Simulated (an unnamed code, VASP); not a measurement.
**NiTe2: VASP beside the unnamed code**

One calculation is typed for both programs; each brings its own data sets. How far apart do they land? Of the first pair: The structure shown is the start of the unnamed-code relaxation below; VASP solves that cell, so the two are compared at the walk's first step.

Program: the unnamed code. Level of theory: plane waves, with VASP 6.6.1 beside it; PBEsol. Results are calculated unless marked as measured.

## Step 1: Set-up

The cell holds 3 atoms: 1 Ni and 2 Te. Cell: a = 3.599 Å, b = 3.599 Å, c = 30.424 Å, α = 90.0°, β = 90.0°, γ = 120.0°. Vacuum lies along c.

## Step 2: unnamed code: relaxation, PBEsol

The unnamed code runs on its default PAW (the set named soft_2) files.

The two programs are compared at the cell with which this relaxation starts, whose forces are those of its first step.

Input file input.yaml:

```yaml
crystal:
  lattice:
    - [3.5990476702, 0.0, 0.0]
    - [-1.7995238351, 3.1168667118, 0.0]
    - [0.0, 0.0, 30.424]
  atoms:
    - { symbol: Ni, position: [0.0, 0.0, 0.328687878] }
    - { symbol: Te, position: [0.3333333333, 0.6666666667, 0.3767551131] }
    - { symbol: Te, position: [0.6666666667, 0.3333333333, 0.2806206429] }
  periodic: [true, true, false]
kpoints:
  mp_grid: { grid: [15, 15, 1] }
hamiltonian:
  xc: pbesol
scf:
  occupations: { method: gaussian, width: 0.1 }
output:
  forces: true
  stress: true
  eigenvalues: true
  write_density: true
  write_potential: true
  elf: true
  volumetric_format: npy
relax:
  adjacent_minimum: "off"
  f_tol: 0.005
  max_steps: 80
  cell: { stress_2d_tol: 0.02 }
```

Run with:

```bash
dft run input.yaml --threads 8 --pin off --max-ram 14336MiB --backend cpu --events-out ev --progress --plain --runs-dir out
```

Numbers of over 12 decimals in the logs are rounded to 6 here.

The program printed:

```text
Engine: dft, aarch64-unknown-linux-gnu
Pseudopotentials: kind: paw
Pseudopotential: Ni, paw, valence charge 18, recommended cutoff 420 eV (normal), Ni.paw
Pseudopotential: Te, paw, valence charge 16, recommended cutoff 420 eV (normal), Te.paw
Functional definition: PBEsol
  exchange = pbesol_x
  correlation = pbesol_c
Crystal: 3 atoms, lattice volume = 341.289 Å³
Basis set: ecut = 420 eV, 6545 PW (Γ), exchange–correlation on 50×50×432 points (8 copies of the dense FFT grid, shifted against one another)
Bands: 30, of which v1, the nominal top of the filled ones, is band 25 counted from 1 (24 counted from 0)
Symmetry: 12 space group operations
Space group: P-3m1 (ITA 164), of the structure as read, at distance tolerance 7.0e-5 Å
k-points: 27 of 225
Non-local potential: Ni, projectors of the file, l = 0: 3, l = 1: 2, l = 2: 3, l = 3: 1
Non-local potential: Te, projectors of the file, l = 0: 2, l = 1: 2, l = 2: 2, l = 3: 2
PAW form: soft (Blöchl's): semilocal exchange-correlation on the pseudo side does not see the compensation charge
PAW frozen core: Ni, regenerated for the run's functional, and the local potential with it (the file was generated under x = pbe(κ = 0.804, μ = 0.219515), c = pbe(β = 0.066725))
PAW frozen core: Te, regenerated for the run's functional, and the local potential with it (the file was generated under x = pbe(κ = 0.804, μ = 0.219515), c = pbe(β = 0.066725))
PAW one-centre angular grid: Ni, 590 points (default); XC on 64 Gauss nodes
PAW one-centre angular grid: Te, 590 points (default); XC on 64 Gauss nodes
Initial density: superposition of atomic densities (neutral atoms: chi_scale 0, normalization atom), corrected by the library's trained network
Initial wavefunctions: pseudopotential atomic-orbital guess
Functional: x = pbesol(κ = 0.804, μ = 0.123457), c = pbesol(β = 0.046)
SCF iter   1: F=—  HF=-19608.390913 eV  |F-HF|=—  |Δ(HF+E_count)|=         —  Δρ=6.98e-3  dr2=1.18e-1  ethr=1.77e-3  ⟨swp⟩=15.4  Hψ=5669  notcnv=0
preconditioner: auto → LDOS  [metal: Δε(μ)=0.063 eV  Ē_g=7.835 eV  σ=0.100 eV  W_gap=0.33  n_scr=18 (ndim 8)  ℏωp=9.4 eV  f_vac=0.769  D(μ)=2.13/eV (n_scr^D=10)  β→1.0]
SCF iter   2: F=—  HF=-19608.377453 eV  |F-HF|=—  |Δ(HF+E_count)|=   1.35e-2  Δρ=4.43e-3  dr2=3.60e-2  ethr=2.35e-4  ⟨swp⟩=4.0  Hψ=2268  notcnv=0  defer=16
SCF iter   3: F=—  HF=-19608.373904 eV  |F-HF|=—  |Δ(HF+E_count)|=   3.55e-3  Δρ=1.45e-3  dr2=5.56e-3  ethr=7.19e-5  ⟨swp⟩=2.9  Hψ=1662  notcnv=0  defer=16
SCF iter   4: F=—  HF=-19608.374637 eV  |F-HF|=—  |Δ(HF+E_count)|=   7.33e-4  Δρ=3.17e-4  dr2=4.69e-4  ethr=1.11e-5  ⟨swp⟩=2.7  Hψ=1252  notcnv=0  defer=16
SCF iter   5: F=—  HF=-19608.374963 eV  |F-HF|=—  |Δ(HF+E_count)|=   3.26e-4  Δρ=7.16e-5  dr2=1.15e-5  ethr=9.37e-7  ⟨swp⟩=3.1  Hψ=1371  notcnv=0  defer=16
SCF iter   6: F=—  HF=-19608.375106 eV  |F-HF|=—  |Δ(HF+E_count)|=   1.43e-4  Δρ=2.11e-5  dr2=1.60e-6  ethr=2.30e-8  ⟨swp⟩=4.3  Hψ=2047  notcnv=0  defer=15
SCF iter   7: F=—  HF=-19608.375110 eV  |F-HF|=—  |Δ(HF+E_count)|=   3.67e-6  Δρ=1.41e-5  dr2=4.74e-7  ethr=3.20e-9  ⟨swp⟩=2.7  Hψ=1332  notcnv=0  defer=15
iter 8 did not close the SCF: its close was put off until two iterations running show no level that it waits for move by more than its bar (scf_convergence_deferred on its scf_iter line)
SCF iter   8: F=-19608.375110 eV  HF=-19608.375110 eV  |F-HF|=1.74e-7  |Δ(HF+E_count)|=   2.73e-7  Δρ=3.51e-6  dr2=3.84e-8  ethr=2.00e-10  ⟨swp⟩=20.3  Hψ=8712  notcnv=0
iter 9 did not close the SCF: its close was put off until two iterations running show no level that it waits for move by more than its bar (scf_convergence_deferred on its scf_iter line)
SCF iter   9: F=-19608.375111 eV  HF=-19608.375111 eV  |F-HF|=2.31e-8  |Δ(HF+E_count)|=   1.79e-7  Δρ=1.24e-6  dr2=3.78e-9  ethr=7.68e-11  ⟨swp⟩=11.9  Hψ=5913  notcnv=0
SCF iter  10: F=-19608.375111 eV  HF=-19608.375111 eV  |F-HF|=8.48e-10  |Δ(HF+E_count)|=   2.55e-8  Δρ=1.57e-7  dr2=6.45e-11  ethr=7.56e-12  ⟨swp⟩=10.9  Hψ=5562  notcnv=0
SCF 1 converged in 10 iterations: F = -19608.375111 eV  dr2 = 6.45e-11
  greatest PAW one-centre occupation: 1.001 electrons in one spin orbital (limit 2), on the Ni atom at site 0 (counted from 0), in its partial waves of l = 1
relax step   1: F+E_penalty+E_count = -19608.37511053 eV  Δ(F+E_penalty+E_count) = +0.000e0 eV  max|allowed force component| = 1.869e-1 eV/Å  Δτ_max = 0.0000 Å  P = +0.311 N/m  Ω = 341.289 Å³  fix = [c, alpha, beta]  reactions: c +0.000 N/m  (10 SCF iters, dr2 threshold 1.00e-7 eV, accepted)
[...]
relax step   5: F+E_penalty+E_count = -19608.40155619 eV  Δ(F+E_penalty+E_count) = -9.185e-4 eV  max|allowed force component| = 1.438e-2 eV/Å  Δτ_max = 0.0108 Å  P = +0.062 N/m  Ω = 356.104 Å³  energy of the carried Pulay correction = -6.582e-4 eV  fix = [c, alpha, beta]  reactions: c +0.000 N/m  (7 SCF iters, dr2 threshold 3.00e-7 eV, accepted)
[...]
relax step   6: F+E_penalty+E_count = -19608.40157456 eV  Δ(F+E_penalty+E_count) = -1.837e-5 eV  max|allowed force component| = 2.142e-4 eV/Å  Δτ_max = 0.0009 Å  P = +0.004 N/m  Ω = 356.312 Å³  energy of the carried Pulay correction = -6.673e-4 eV  fix = [c, alpha, beta]  reactions: c +0.000 N/m  (5 SCF iters, dr2 threshold 1.29e-8 eV, accepted)
[...]
relax step   7: F+E_penalty+E_count = -19608.40225895 eV  Δ(F+E_penalty+E_count) = -6.844e-4 eV  max|allowed force component| = 4.964e-5 eV/Å  Δτ_max = 0.0000 Å  P = +0.005 N/m  Ω = 356.312 Å³  fix = [c, alpha, beta]  reactions: c +0.000 N/m  stress off target by 5.17e-3 N/m on what of the cell is left free  SCF on the basis re-selected at this cell (its energy is not comparable with the rows above)  (10 SCF iters)
basis re-selected at this cell: Δ(F+E_penalty+E_count) = -6.844e-4 eV, ΔP = +0.001 N/m vs the last step (what re-selecting the basis moved, of the pressure what is left beyond the Pulay correction that the steps carried, after the strain that the cell walked since its last selection, with what the two solves' SCF thresholds leave and, on support functions, any second-order correction that the steps lacked; it is no m [...]
SCF converged after 10 iterations
an eigenvalue changed by more than its tolerance at an iteration that met the thresholds in force, so the SCF went on 1 time: the last check found none over its tolerance
Free energy (F): -19608.402259 eV
Harris-Foulkes:  -19608.402259 eV  (|F-HF|=4.73e-11)
Internal energy: -19608.393549 eV  (E = F + TS)
E sigma→0 (E₀):  -19608.397904 eV
Entropy (-TS):   -0.008710 eV (-2.903 meV/atom)
Fermi energy:    -4.533113 eV
--- Per-component energies (eV) ---
  E_band       = -1660.565073
  E_kinetic    = 647.675338
  E_local      = -126654.033168  (includes V_loc(G=0)·N_el)
  E_nonlocal   = 21.863809
  E_hartree    = 62964.730303
  E_xc         = -331.950566
  E_vxc        = -318.617978  (∫ρ·V_xc dr)
  E_paw        = -10766.041159  (= ΣΔE_a)
  E_vpaw       = -1286.913729  (= ΣTr[D̂ρ^β])
  E_aug_tail   = 0.000037  (compensation charges beyond the density's cutoff)
  E_ewald      = 54508.414937
  E_core_change = 0.946919  (= ΣΔE_core)
  E_smearing   = -0.008710  (= −TS)
  E_closure    = -0.000000  (closes the sum)
  Σ components = -19608.402259   (vs F -19608.402259, Δ=0.00e0)
--- Forces (eV/Å), atoms counted from 1 ---
  atom   1  Ni    -0.00000000     0.00000000     0.00000000
  atom   2  Te     0.00000000     0.00000000    -0.00004964
  atom   3  Te    -0.00000000     0.00000000     0.00004964
  max |Σ_I F_I| component: 3.34e-30 eV/Å
--- 2D stress c σ (N/m, compression-positive) ---
        0.005170      -0.000000      -0.000000
       -0.000000       0.005170      -0.000000
       -0.000000      -0.000000       0.000000
  P = ½ c Tr σ = 0.0052 N/m
--- Band table (eV; the first three rows and the last of 27) ---
  k-point 0: bands = [... 21 lower, -6.4140, -5.5340, -3.8369, -3.8369, -2.6396, -2.6396, -0.6598 (-0.6612°), -0.3443, ... 1 higher]
  k-point 1: bands = [... 21 lower, -6.4408, -5.4511, -4.2341, -3.9776, -2.9904, -2.6615, -0.5773 (-0.5789°), -0.2719, ... 1 higher]
  k-point 2: bands = [... 21 lower, -6.5333, -5.2732, -5.0130, -4.3350, -3.7097, -2.7282, -0.3685 (-0.3701°), -0.1065, ... 1 higher]
  k-point 26: bands = [... 21 lower, -7.5498, -6.8491, -6.2553, -6.2553, -4.2809, -4.2809, -0.2220, 1.8108, ... 1 higher]
  ° read free of the cell's end (the report's vacuum.weakly_bound_levels)
--- Relaxed structure (6 steps of the walk, 5 accepted, 1 SCFs on fresh bases) ---
  F+E_penalty+E_count = -19608.40225895 eV   max|allowed force component| = 4.964e-5 eV/Å   (the final SCF, on the basis selected at the relaxed cell)
  cell:  # Å, volume = 356.3122 Å³
    - [3.677408, 0.0, 0]
    - [-1.838704, 3.184729, 0]
    - [0, 0, 30.424]
  atoms:
    - { symbol: Ni, position: [0, 0, 0.328687878] }
    - { symbol: Te, position: [0.333333, 0.666667, 0.374220] }
    - { symbol: Te, position: [0.666667, 0.333333, 0.283156] }
```

Elapsed: 29 s, on 8 threads of Arm Neoverse V1, shared host.

In the SCF lines HF is the Harris–Foulkes energy and dr2 the Hartree energy of the density residual, in eV; the loop may stop once dr2 is under the threshold and the program's other checks hold. Hψ counts applications of the Hamiltonian.

## Step 3: VASP: single point, PBEsol, start cell, pair 1

The same cell, functional, mesh and smearing now go to VASP, with its own data sets.

Lines of VASP's logs that name or quote its potential files are left out.

Input file INCAR:

```
SYSTEM = NiTe2
PREC = Accurate
ENCUT = 520
EDIFF = 1E-06
NELM = 120
ISMEAR = 0
SIGMA = 0.1
LREAL = .FALSE.
ALGO = Normal
GGA = PS
NBANDS = 17
LASPH = .TRUE.
LORBIT = 11
LWAVE = .FALSE.
LCHARG = .FALSE.
ISIF = 2
LDIPOL = .TRUE.
IDIPOL = 3
DIPOL = 0.5 0.5 0.329
LVHAR = .TRUE.
GGA_COMPAT = .FALSE.
NELMDL = -8
KPAR = 2
```

Input file POSCAR:

```
NiTe2
1.0
    3.5990480000      0.0000000000      0.0000000000
   -1.7995240000      3.1168670000      0.0000000000
    0.0000000000      0.0000000000     30.4240000000
Ni Te
1 2
Direct
    0.0000000000      0.0000000000      0.3286878780
    0.3333333333      0.6666666667      0.3767551275
    0.6666666667      0.3333333333      0.2806206285
```

Input file KPOINTS:

```
Automatic mesh
0
Gamma
15 15 1
0 0 0
```

PAW data sets: Ni and Te (PBE family, release 64).

Run with:

```bash
mpirun -np 2 vasp_std
```

The program printed:

```text
[banner, memory and clock lines left out]
running    2 mpi-ranks, on    1 nodes
 distrk:  each k-point on    1 cores,    2 groups
 distr:  one band on    1 cores,    1 groups

 POSCAR found type information on POSCAR NiTe
 POSCAR found :  2 types and       3 ions
|                                                                             |
|               ----> ADVICE to this user running VASP <----                  |
|                                                                             |
|     You enforced a specific xc type in the INCAR file but a different       |
|     [... a line on the potential file left out ...]
|     I HOPE YOU KNOW WHAT YOU ARE DOING!                                     |
|                                                                             |

 LDA part: xc-table for (Slater+PW92), standard interpolation
 POSCAR, INCAR and KPOINTS ok, starting setup
 FFT: planning ... GRIDC
 FFT: planning ... GRID_SOFT
 FFT: planning ... GRID
 WAVECAR not read
 entering main loop
       N       E                     dE             d eps       ncg     rms          rms(c)
DAV:   1     0.138009500824E+03    0.13801E+03   -0.69954E+03   918   0.915E+02
DAV:   2    -0.186011465469E+01   -0.13987E+03   -0.13390E+03  1197   0.203E+02
DAV:   3    -0.145041848002E+02   -0.12644E+02   -0.12523E+02  1174   0.669E+01
DAV:   4    -0.149202676192E+02   -0.41608E+00   -0.41452E+00  1443   0.128E+01
DAV:   5    -0.149260558590E+02   -0.57882E-02   -0.57836E-02  1431   0.133E+00
DAV:   6    -0.149262216021E+02   -0.16574E-03   -0.16574E-03  1447   0.150E-01
DAV:   7    -0.149262271744E+02   -0.55723E-05   -0.55722E-05  1448   0.249E-02
DAV:   8    -0.149262273915E+02   -0.21705E-06   -0.21703E-06  1206   0.371E-03    0.152E+01
DAV:   9    -0.196162356282E+02   -0.46900E+01   -0.41065E+01   959   0.132E+02    0.235E+01
DAV:  10    -0.141031612588E+02    0.55131E+01   -0.90906E+00  1133   0.669E+01    0.739E+00
DAV:  11    -0.139936394172E+02    0.10952E+00   -0.63663E+00  1269   0.521E+01    0.739E+00
DAV:  12    -0.135758955615E+02    0.41774E+00   -0.16136E+00  1102   0.235E+01    0.190E+00
DAV:  13    -0.135823177049E+02   -0.64221E-02   -0.14489E-01  1283   0.466E+00    0.169E+00
DAV:  14    -0.135745861327E+02    0.77316E-02   -0.21741E-02  1169   0.276E+00    0.797E-01
[...]
DAV:  20    -0.135737514436E+02   -0.43577E-04   -0.15145E-05  1049   0.725E-02    0.183E-02
DAV:  21    -0.135738046771E+02   -0.53233E-04   -0.84616E-06  1075   0.388E-02    0.872E-03
DAV:  22    -0.135738204457E+02   -0.15769E-04   -0.14926E-06   966   0.802E-03    0.826E-03
DAV:  23    -0.135738392590E+02   -0.18813E-04   -0.11609E-06   830   0.135E-02    0.134E-03
DAV:  24    -0.135738434053E+02   -0.41462E-05   -0.14441E-07   943   0.422E-03    0.216E-03
DAV:  25    -0.135738485932E+02   -0.51879E-05   -0.12845E-07   836   0.268E-03    0.132E-03
DAV:  26    -0.135738503047E+02   -0.17115E-05   -0.59470E-08   906   0.155E-03    0.827E-04
DAV:  27    -0.135738508774E+02   -0.57271E-06   -0.90517E-09   969   0.835E-04
   1 F= -.13573851E+02 E0= -.13569092E+02  d E =-.951684E-02
```

[end of part 1 of 2]

[Lines on the potential files, build, host, timing and source positions are cut from VASP's logs without a mark.]

[Logs are printed without paths, hosts, clocks, repeated set-up lines and the standing remarks that a program may print on its own settings, such as how far it seeks lower states.]

[Hosts, paths, dates, database ids (printed as entryN), source tags and the programs' standing remarks are cut or masked in the printed files.]

[VASP runs that did not converge can be left out without a line of their own.]
